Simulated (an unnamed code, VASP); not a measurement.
# Cross-check of C (graphene 3 layers, AB) between VASP and the unnamed code

Wanted: the spread between two codes on one cell, functional and k mesh. The structure shown is the start of the unnamed-code relaxation below; VASP solves that cell, so the two are compared at the walk's first step.

Main program and level: unnamed code; plane waves, with VASP 6.6.1 beside it; PBE with D3(BJ).

### 1. Set-up

The cell holds 6 atoms: 6 C. Cell: a = 2.467 Å, b = 2.467 Å, c = 37.200 Å, α = 90.0°, β = 90.0°, γ = 120.0°. Vacuum lies along c. The height across the vacuum is the one that the program set for its solve, not the one typed.

### 2. The unnamed code: relaxation, PBE with D3(BJ)

The unnamed code runs on its default PAW (the set named soft_2) files.

The two programs are compared at the cell with which this relaxation starts, whose forces are those of its first step.

Contents of input.yaml:

```yaml
crystal:
  lattice:
    - [2.467, 0.0, 0.0]
    - [-1.2335, 2.1364846711, 0.0]
    - [0.0, 0.0, 24.7]
  atoms:
    - { symbol: C, position: [0.6666666667, 0.3333333333, 0.3643724696] }
    - { symbol: C, position: [0.3333333333, 0.6666666667, 0.3643724696] }
    - { symbol: C, position: [0.0, 0.0, 0.5] }
    - { symbol: C, position: [0.6666666667, 0.3333333333, 0.5] }
    - { symbol: C, position: [0.6666666667, 0.3333333333, 0.6356275304] }
    - { symbol: C, position: [0.3333333333, 0.6666666667, 0.6356275304] }
  periodic: [true, true, false]
kpoints:
  mp_grid: { grid: [18, 18, 1] }
hamiltonian:
  xc: pbe
  dispersion: d3bj
scf:
  occupations: { method: fermi_dirac, width: 0.05 }
  convergence: { dr2_threshold: 1.0e-09 }
relax:
  f_tol: 0.004
  max_steps: 90
  cell: {}
output:
  write_potential: true
  write_density: true
  volumetric_format: npy
```

On the command line:

```console
dft run input.yaml --threads 4 --pin off --max-ram 6144MiB --backend cpu --events-out ev --progress --plain --runs-dir out
```

Numbers of over 12 decimals in the logs are rounded to 6 here.

Log:

```text
Warning: crystal.periodic: the lattice vector that does not repeat stood 0.000° off the slab's normal, 24.700 Å along it as the deck builds it. The run solves the slab on a vector along the normal, 37.200 Å long, with every atom where it was (on the deck's vector they left 18.00 Å outside them, and the widest stretch free of ions among them is 3.35 Å). A fractional position that the run reports is one of the run's ce [...]
Warning: relax.cell: scf.convergence.dr2_threshold = 1e-9 eV is looser than the 2.1513858506e-10 eV advised for a relaxation that steers and ends on the stress (1e-10 eV for each atom of the cell: 6, times the square of relax.cell.stress_2d_tol = 0.05 N/m over 16.7 Å (the atoms' height at the walk's start and 5 Å past either face), 2.994e-2 GPa, over a crystal's default 0.05). What an SCF threshold leaves in a stress goes as its square root, and in the free energy as the threshold itself, and one threshold admits the most on a small cell: [figures from the program's tests cut] Set scf.convergence.dr2_threshold to 2.1513858506e-10 eV or tighter. [rest of the remark cut]
crystal.periodic: the lattice vector that does not repeat stood 0.000° off the slab's normal, 24.700 Å along it as the deck builds it. The run solves the slab on a vector along the normal, 37.200 Å long, with every atom where it was (on the deck's vector they left 18.00 Å outside them, and the widest stretch free of ions among them is 3.35 Å). A fractional position that the run reports is one of the run's cell, which [...]
Engine: dft, aarch64-unknown-linux-gnu
Pseudopotentials: kind: paw
Pseudopotential: C, paw, valence charge 4, recommended cutoff 420 eV (normal), C.paw
Functional definition: PBE
  parameter kappa = 0.804
  parameter beta = 0.066725
  exchange = pbe_x(kappa = kappa, mu = beta*pi^2/3)
  correlation = pbe_c(beta = beta)
Crystal: 6 atoms, lattice volume = 196.070 Å³
Basis set: ecut = 420 eV, 3695 PW (Γ), exchange–correlation on 36×36×500 points (8 copies of the dense FFT grid, shifted against one another)
[...]
Crystal: 6 atoms, lattice volume = 195.785 Å³
iter 1 solved again at ethr=1.32e-6 eV; its pass at ethr=3.10e-3 eV (dr2=3.18e-4 eV) is discarded
SCF iter   1: F=—  HF=-1506.388335 eV  |F-HF|=—  |Δ(HF+E_count)|=         —  Δρ=4.50e-4  dr2=3.28e-4  ethr=1.32e-6  ⟨swp⟩=2.4  Hψ=4748  notcnv=0
preconditioner: auto → LDOS  [metal: Δε(μ)=0.006 eV  Ē_g=15.025 eV  σ=0.050 eV  W_gap=0.03  n_scr=22 (ndim 8)  ℏωp=13.0 eV  f_vac=0.714  D(μ)=0.25/eV (n_scr^D=4)  β→1.0]
SCF iter   2: F=—  HF=-1506.388355 eV  |F-HF|=—  |Δ(HF+E_count)|=   2.06e-5  Δρ=2.54e-4  dr2=4.72e-4  ethr=1.32e-6  ⟨swp⟩=3.1  Hψ=1364  notcnv=0
SCF iter   3: F=—  HF=-1506.388235 eV  |F-HF|=—  |Δ(HF+E_count)|=   1.20e-4  Δρ=4.26e-5  dr2=3.88e-6  ethr=1.32e-6  ⟨swp⟩=2.8  Hψ=1224  notcnv=0
SCF iter   4: F=—  HF=-1506.388292 eV  |F-HF|=—  |Δ(HF+E_count)|=   5.67e-5  Δρ=1.56e-5  dr2=3.65e-7  ethr=1.62e-8  ⟨swp⟩=3.2  Hψ=1418  notcnv=0
SCF iter   5: F=—  HF=-1506.388224 eV  |F-HF|=—  |Δ(HF+E_count)|=   6.85e-5  Δρ=4.18e-6  dr2=1.32e-8  ethr=1.52e-9  ⟨swp⟩=2.4  Hψ=1154  notcnv=0
SCF iter   6: F=-1506.388224 eV  HF=-1506.388224 eV  |F-HF|=4.44e-9  |Δ(HF+E_count)|=   8.89e-8  Δρ=4.87e-7  dr2=3.26e-10  ethr=4.17e-12  ⟨swp⟩=8.7  Hψ=5179  notcnv=0
SCF 5 converged in 6 iterations: F = -1506.388224 eV  dr2 = 3.26e-10
relax step   5: F+E_penalty+E_count = -1506.38822376 eV  Δ(F+E_penalty+E_count) = -1.622e-5 eV  max|allowed force component| = 8.136e-5 eV/Å  Δτ_max = 0.0028 Å  P = -0.001 N/m  Ω = 195.785 Å³  energy of the carried Pulay correction = +1.355e-5 eV  fix = [c, alpha, beta]  reactions: c +0.000 N/m  (6 SCF iters, accepted)
iter 1 solved again at ethr=4.22e-7 eV; its pass at ethr=3.10e-3 eV (dr2=1.01e-4 eV) is discarded
SCF iter   1: F=—  HF=-1506.388219 eV  |F-HF|=—  |Δ(HF+E_count)|=         —  Δρ=1.08e-6  dr2=1.07e-9  ethr=4.22e-7  ⟨swp⟩=5.2  Hψ=8778  notcnv=0
eigensolver tolerance schedule: the retry pair's looser diagonalisation over-reported the residual by 94658.97 of it (diagonalisation noise at an unbounded share of the residual, at the tolerance the schedule requests for it); recorded, not acted on — ethr = c·dr2/N_el stays at c = 1.0e-1
preconditioner: auto → LDOS  [metal: Δε(μ)=0.006 eV  Ē_g=15.022 eV  σ=0.050 eV  W_gap=0.03  n_scr=22 (ndim 8)  ℏωp=13.0 eV  f_vac=0.714  D(μ)=0.25/eV (n_scr^D=4)  β→1.0]
SCF iter   2: F=—  HF=-1506.388205 eV  |F-HF|=—  |Δ(HF+E_count)|=   1.41e-5  Δρ=1.07e-6  dr2=1.80e-9  ethr=4.46e-12  ⟨swp⟩=6.1  Hψ=2543  notcnv=0
SCF iter   3: F=-1506.388205 eV  HF=-1506.388205 eV  |F-HF|=1.07e-9  |Δ(HF+E_count)|=   2.22e-9  Δρ=5.11e-7  dr2=1.26e-10  ethr=4.17e-12  ⟨swp⟩=14.0  Hψ=5857  notcnv=0
SCF 6 converged in 3 iterations: F = -1506.388205 eV  dr2 = 1.26e-10
relax step   6: F+E_penalty+E_count = -1506.38820453 eV  Δ(F+E_penalty+E_count) = +1.923e-5 eV  max|allowed force component| = 7.628e-5 eV/Å  Δτ_max = 0.0000 Å  P = -0.001 N/m  Ω = 195.785 Å³  fix = [c, alpha, beta]  reactions: c +0.000 N/m  stress off target by 1.16e-3 N/m on what of the cell is left free  SCF on the basis re-selected at this cell (its energy is not comparable with the rows above)  (3 SCF iters)
basis re-selected at this cell: Δ(F+E_penalty+E_count) = +1.923e-5 eV, ΔP = -0.000 N/m vs the last step (what re-selecting the basis moved, of the pressure what is left beyond the Pulay correction that the steps carried, after the strain that the cell walked since its last selection, with what the two solves' SCF thresholds leave and, on support functions, any second-order correction that the steps lacked; it is no m [...]
WARN: The output density's exchange-correlation potential varies sharply where the density is thin. Do not read a vacuum level from v_tot or v_xc, or from such a field of the output density. On a cell that repeats whose density bears no net charge and no dipole along the vacuum's axis use v_es (v_loc + v_h of the components); under efield.dipole_correction with no amplitude use v_es + v_field, which holds any externa [...]
SCF converged after 3 iterations
Free energy (F): -1506.388205 eV
Harris-Foulkes:  -1506.388205 eV  (|F-HF|=1.07e-9)
Internal energy: -1506.386499 eV  (E = F + TS)
E sigma→0 (E₀):  -1506.387352 eV
Entropy (-TS):   -0.001705 eV (-0.284 meV/atom)
Fermi energy:    -4.279237 eV
--- Per-component energies (eV) ---
  E_band       = -321.918323
  E_kinetic    = 545.413575
  E_local      = -61041.550202  (includes V_loc(G=0)·N_el)
  E_nonlocal   = 163.803268
  E_hartree    = 30203.899864
  E_xc         = -287.993766
  E_vxc        = -356.564591  (∫ρ·V_xc dr)
  E_paw        = -596.063411  (= ΣΔE_a)
  E_vpaw       = -40.820479  (= ΣTr[D̂ρ^β])
  E_aug_tail   = 0.000044  (compensation charges beyond the density's cutoff)
  E_ewald      = 29506.885754
  E_disp       = -0.781626  (pairwise vdW)
  E_smearing   = -0.001705  (= −TS)
  E_closure    = 0.000000  (closes the sum)
  Σ components = -1506.388205   (vs F -1506.388205, Δ=0.00e0)
--- Forces (eV/Å), atoms counted from 1 ---
  atom   1  C      0.00000000     0.00000000    -0.00007628
  atom   2  C      0.00000000    -0.00000000     0.00002030
  atom   3  C      0.00000000     0.00000000     0.00000000
  atom   4  C     -0.00000000    -0.00000000     0.00000000
  atom   5  C     -0.00000000     0.00000000     0.00007628
  atom   6  C      0.00000000    -0.00000000    -0.00002030
  max |Σ_I F_I| component: 1.48e-16 eV/Å
--- 2D stress c σ (N/m, compression-positive) ---
       -0.001158       0.000000       0.000000
        0.000000      -0.001158       0.000000
        0.000000       0.000000       0.000000
  P = ½ c Tr σ = -0.0012 N/m
--- Band table (eV; the first three rows and the last of 37) ---
  k-point 0: bands = ["-23.8881", "-23.7924", "-23.6925", "-12.5188", "-11.9016", "-11.2116", "-7.3082", "-7.3082", "-7.3049", "-7.3049", "-7.2956", "-7.2956", "-0.7798", "-0.6106", "0.4269", "0.5547", "1.2002", "1.9335"]
  k-point 1: bands = ["-23.8148", "-23.7195", "-23.6200", "-12.4299", "-11.8143", "-11.1264", "-7.6087", "-7.6030", "-7.5916", "-7.4665", "-7.4615", "-7.4508", "-0.6819", "-0.5116", "0.5262", "0.6556", "1.2937", "2.0323"]
  k-point 2: bands = ["-23.5950", "-23.5011", "-23.4029", "-12.1640", "-11.5536", "-10.8723", "-8.4329", "-8.4219", "-8.4054", "-7.8859", "-7.8782", "-7.8645", "-0.3881", "-0.2146", "0.8242", "0.9581", "1.5743", "2.3282"]
  k-point 36: bands = ["-16.9294", "-16.8695", "-16.8674", "-16.8665", "-16.8629", "-16.8066", "-14.8354", "-14.8332", "-14.8303", "-4.7115", "-4.2899", "-4.2827", "-4.2767", "-4.2677", "-3.8171", "6.0944", "6.2594", "6.5616"]
  the weakly bound empty levels are not read free of the cell's end (no_gap_told)
--- Relaxed structure (4 steps of the walk, 4 accepted, 2 SCFs on fresh bases) ---
  F+E_penalty+E_count = -1506.38820453 eV   max|allowed force component| = 7.628e-5 eV/Å   (the final SCF, on the basis selected at the relaxed cell)
  cell:  # Å, volume = 195.7851 Å³
    - [2.465205, 0, 0.0]
    - [-1.232602, 2.134930, 0.0]
    - [0.0, 0.0, 37.200000]
  atoms:
    - { symbol: C, position: [0.666667, 0.333333, 0.240840] }
    - { symbol: C, position: [0.333333, 0.666667, 0.240829] }
    - { symbol: C, position: [3.0839528462168923e-17, -1.850371707681667e-17, 0.331989] }
    - { symbol: C, position: [0.666667, 0.333333, 0.331989] }
    - { symbol: C, position: [0.666667, 0.333333, 0.423139] }
    - { symbol: C, position: [0.333333, 0.666667, 0.423150] }
```

Elapsed: 18 s, on 4 threads of Arm Neoverse V2, shared host.

### 3. VASP: single point, PBE with D3(BJ), start cell

The same cell, functional, mesh and smearing now go to VASP, with its own data sets.

Lines of VASP's logs that name or quote its potential files are left out.

Contents of INCAR:

```
SYSTEM = C
PREC = Accurate
ENCUT = 520
EDIFF = 1E-06
NELM = 120
ISMEAR = -1
SIGMA = 0.05
LREAL = .FALSE.
ALGO = Normal
GGA = PE
IVDW = 12
NBANDS = 18
LORBIT = 11
LWAVE = .FALSE.
LCHARG = .FALSE.
ISIF = 2
LDIPOL = .TRUE.
IDIPOL = 3
DIPOL = 0.5 0.5 0.332
LVHAR = .TRUE.
LASPH = .TRUE.
GGA_COMPAT = .FALSE.
NELMDL = -8
KPAR = 2
```

Contents of POSCAR:

```
C
1.0
    2.4670000000      0.0000000000      0.0000000000
   -1.2335000000      2.1364850000      0.0000000000
    0.0000000000      0.0000000000     37.2000000000
C
6
Direct
    0.6666667447      0.3333334894      0.2419354839
    0.3333332553      0.6666665106      0.2419354839
    0.0000000000      0.0000000000      0.3319892473
    0.6666667447      0.3333334894      0.3319892473
    0.6666667447      0.3333334894      0.4220430108
    0.3333332553      0.6666665106      0.4220430108
```

Contents of KPOINTS:

```
Automatic mesh
0
Gamma
18 18 1
0 0 0
```

The projector-augmented-wave data sets are C (PBE family, release 64).

On the command line:

```console
mpirun -np 2 vasp_std
```

Log:

```text
[banner, memory and clock lines left out]
running    2 mpi-ranks, on    1 nodes
 distrk:  each k-point on    1 cores,    2 groups
 distr:  one band on    1 cores,    1 groups

 POSCAR found type information on POSCAR C
 POSCAR found :  1 types and       6 ions
 LDA part: xc-table for (Slater+PW92), standard interpolation
 POSCAR, INCAR and KPOINTS ok, starting setup
 FFT: planning ... GRIDC
 FFT: planning ... GRID_SOFT
 FFT: planning ... GRID
 WAVECAR not read
 entering main loop
       N       E                     dE             d eps       ncg     rms          rms(c)
DAV:   1     0.189843969050E+03    0.18984E+03   -0.10015E+04  1372   0.102E+03
DAV:   2    -0.368046961240E+02   -0.22665E+03   -0.20665E+03  1970   0.234E+02
DAV:   3    -0.584711329071E+02   -0.21666E+02   -0.21593E+02  1642   0.859E+01
DAV:   4    -0.588985525493E+02   -0.42742E+00   -0.42676E+00  1926   0.146E+01
DAV:   5    -0.589083947009E+02   -0.98422E-02   -0.98350E-02  1992   0.197E+00
DAV:   6    -0.589087518435E+02   -0.35714E-03   -0.35709E-03  2168   0.326E-01
DAV:   7    -0.589087563447E+02   -0.45011E-05   -0.45005E-05  2090   0.309E-02
DAV:   8    -0.589087565486E+02   -0.20395E-06   -0.20349E-06  1850   0.535E-03    0.109E+01
DAV:   9    -0.562152066830E+02    0.26935E+01   -0.26157E+00  1678   0.917E+00    0.639E+00
DAV:  10    -0.553019806650E+02    0.91323E+00   -0.33141E+00  1826   0.103E+01    0.163E+00
DAV:  11    -0.552982867778E+02    0.36939E-02   -0.12608E-01  1786   0.198E+00    0.122E-01
DAV:  12    -0.552973712494E+02    0.91553E-03   -0.42050E-03  1882   0.397E-01    0.845E-02
DAV:  13    -0.552957852965E+02    0.15860E-02   -0.12939E-03  1838   0.181E-01    0.468E-02
DAV:  14    -0.552953566446E+02    0.42865E-03   -0.56805E-04  1800   0.117E-01    0.271E-02
DAV:  15    -0.552957126191E+02   -0.35597E-03   -0.34347E-04  1618   0.988E-02    0.137E-02
DAV:  16    -0.552960009006E+02   -0.28828E-03   -0.75406E-05  1622   0.426E-02    0.844E-03
DAV:  17    -0.552961654320E+02   -0.16453E-03   -0.10118E-05  1490   0.179E-02    0.649E-03
DAV:  18    -0.552964823639E+02   -0.31693E-03   -0.23538E-05  1386   0.204E-02    0.335E-03
DAV:  19    -0.552965633859E+02   -0.81022E-04   -0.36677E-06  1490   0.842E-03    0.278E-03
DAV:  20    -0.552965966713E+02   -0.33285E-04   -0.12745E-06  1462   0.491E-03    0.120E-03
DAV:  21    -0.552966180901E+02   -0.21419E-04   -0.10098E-06  1360   0.391E-03    0.880E-04
DAV:  22    -0.552966224997E+02   -0.44096E-05   -0.49938E-08  1334   0.139E-03    0.583E-04
DAV:  23    -0.552966280125E+02   -0.55129E-05   -0.10721E-07  1216   0.164E-03    0.318E-04
DAV:  24    -0.552966289429E+02   -0.93033E-06   -0.10402E-08  1290   0.659E-04
   1 F= -.56086508E+02 E0= -.56085657E+02  d E =-.170203E-02
```

OUTCAR, selected parts (step 3):

```text
ion  position               nearest neighbor table
   1  0.667  0.333  0.242-   2 1.42   2 1.42   2 1.42
   2  0.333  0.667  0.242-   1 1.42   1 1.42   1 1.42
   3  0.000  0.000  0.332-   4 1.42   4 1.42   4 1.42
   4  0.667  0.333  0.332-   3 1.42   3 1.42   3 1.42
   5  0.667  0.333  0.422-   6 1.42   6 1.42   6 1.42
   6  0.333  0.667  0.422-   5 1.42   5 1.42   5 1.42

  LATTYP: Found a hexagonal cell.
 ALAT       =     2.4670000000
 C/A-ratio  =    15.0790433725

 Subroutine GETGRP returns: Found 12 space group operations
 (whereof  6 operations were pure point group operations)

The static configuration has the point symmetry C_3v.
 The point group associated with its full space group is D_3h.

 Found     37 irreducible k-points:

   k-points           NKPTS =     37   k-points in BZ     NKDIM =     37   number of bands    NBANDS=     18

   dimension x,y,z NGX =    18 NGY =   18 NGZ =  280
   dimension x,y,z NGXF=    36 NGYF=   36 NGZF=  560

   ENCUT  =  520.0 eV  38.22 Ry    6.18 a.u.   4.59  4.59 69.17*2*pi/ulx,y,z

   NELECT =      24.0000    total number of electrons

 k-points in reciprocal lattice and weights: Automatic mesh
   0.00000000  0.00000000  0.00000000       0.003
   0.05555556  0.00000000  0.00000000       0.019
   0.11111111  0.00000000  0.00000000       0.019
   0.16666667  0.00000000  0.00000000       0.019
   0.22222222  0.00000000  0.00000000       0.019
   0.27777778 -0.00000000  0.00000000       0.019
   0.33333333  0.00000000  0.00000000       0.019
   0.38888889  0.00000000  0.00000000       0.019
   0.44444444  0.00000000  0.00000000       0.019
[...]
0.33333333  0.27777778  0.00000000       0.037
   0.33333333  0.33333333  0.00000000       0.006

 dipolmoment           0.000000      0.000000      0.000009 electrons x Angstroem

 average (electrostatic) potential at core
       1 -57.2953       2 -57.2789       3 -57.2608       4 -57.2955       5 -57.2953
       6 -57.2788

 E-fermi :  -1.8655

 k-point     1 :       0.0000    0.0000    0.0000
  band No.  band energies     occupation
    ...
      8      -4.8912      2.00000
      9      -4.8870      2.00000
     10      -4.8870      2.00000
     11      -4.8766      2.00000
     12      -4.8766      2.00000
     13       1.6600      0.00000
     14       1.8246      0.00000
     15       2.3932      0.00000
     16       2.5793      0.00000
     17       2.9181      0.00000
    ...

 k-point     2 :       0.0556    0.0000    0.0000
  band No.  band energies     occupation
    ...
      8      -5.1846      2.00000
      9      -5.1718      2.00000
     10      -5.0491      2.00000
     11      -5.0431      2.00000
     12      -5.0310      2.00000
     13       1.7578      0.00000
     14       1.9235      0.00000
     15       2.4947      0.00000
     16       2.6807      0.00000
     17       3.0182      0.00000
    ...

 k-point     3 :       0.1111    0.0000    0.0000
  band No.  band energies     occupation
    ...
      8      -6.0020      2.00000
      9      -5.9834      2.00000
     10      -5.4671      2.00000
     11      -5.4579      2.00000
     12      -5.4427      2.00000
     13       2.0513      0.00000
     14       2.2201      0.00000
     15       2.7993      0.00000
     16       2.9848      0.00000
     17       3.3183      0.00000
    ...

 Edisp (eV)   -0.78988

  Total      -0.09014    -0.09014     0.06256    -0.00000     0.00000     0.00000
  in kB      -0.73658    -0.73658     0.51118    -0.00000     0.00000     0.00000
  external pressure =       -0.32 kB  Pullay stress =        0.00 kB

  energy-cutoff  :      520.00
  volume of cell :      196.07
      direct lattice vectors                 reciprocal lattice vectors
     2.467000000  0.000000000  0.000000000     0.405350628  0.234029258  0.000000000
    -1.233500000  2.136485000  0.000000000     0.000000000  0.468058517  0.000000000
     0.000000000  0.000000000 37.200000000     0.000000000  0.000000000  0.026881720

 POSITION                                       TOTAL-FORCE (eV/Angst)
 -----------------------------------------------------------------------------------
      1.23350      0.71216      9.00000        -0.000000      0.000000      0.000622
     -0.00000      1.42432      9.00000         0.000000      0.000000     -0.014966
      0.00000      0.00000     12.35000        -0.000000     -0.000000     -0.000000
      1.23350      0.71216     12.35000        -0.000000     -0.000000      0.000000
      1.23350      0.71216     15.70000        -0.000000      0.000000     -0.000622
     -0.00000      1.42432     15.70000         0.000000      0.000000      0.014966
 -----------------------------------------------------------------------------------
    total drift:                               -0.000000     -0.000063      0.000182

  FREE ENERGIE OF THE ION-ELECTRON SYSTEM (eV)
  ---------------------------------------------------
  free  energy   TOTEN  =       -56.0865084224 eV

  energy  without entropy=      -56.0848063935  energy(sigma->0) =      -56.08565741

 vacuum level on the upper side and lower side of the slab         2.425         2.425

 total charge
# of ion       s       p       d       tot
------------------------------------------
    1        0.863   1.784   0.000   2.647
    2        0.862   1.786   0.000   2.649
    3        0.862   1.788   0.000   2.650
    4        0.863   1.784   0.000   2.647
    5        0.863   1.784   0.000   2.647
    6        0.862   1.786   0.000   2.649
--------------------------------------------------
tot          5.176  10.713   0.000  15.888

[... 3 further parts left out ...]
```

Dispersion corrections of this kind ignore metallic screening and tend to overbind metals.

### 4. Side by side

Known differences besides the potentials themselves: the unnamed code cuts the interaction across the vacuum, VASP repeats the sheet with a dipole correction (LDIPOL); the cutoff is 420 eV in the unnamed code and 520 eV in VASP. Total energies have different zeros and are not compared.

Where the cell holds vacuum, a pressure given here is an average over it and none of the material.

### 5. Summary of results

| Item | Value |
| --- | --- |
| r.m.s. force difference (single point, PBE with D3(BJ), start cell) | 0.17 meV/Å |

**Reading.** The r.m.s. force difference is 0.17 meV/Å (single point, PBE with D3(BJ), start cell), within the 12 meV/Å picked in this series as the mark of a large difference. 1 further pair of this series is not shown here. Such differences can come from data sets, numerical settings and the points named under the comparisons, not from the functional's error against experiment.

[Lines on the potential files, build, host, timing and source positions are cut from VASP's logs without a mark.]

[Logs are printed without paths, hosts, clocks, repeated set-up lines and the standing remarks that a program may print on its own settings, such as how far it seeks lower states.]

[Hosts, paths, dates, database ids (printed as entryN), source tags and the programs' standing remarks are cut or masked in the printed files.]

[VASP runs that did not converge can be left out without a line of their own.]
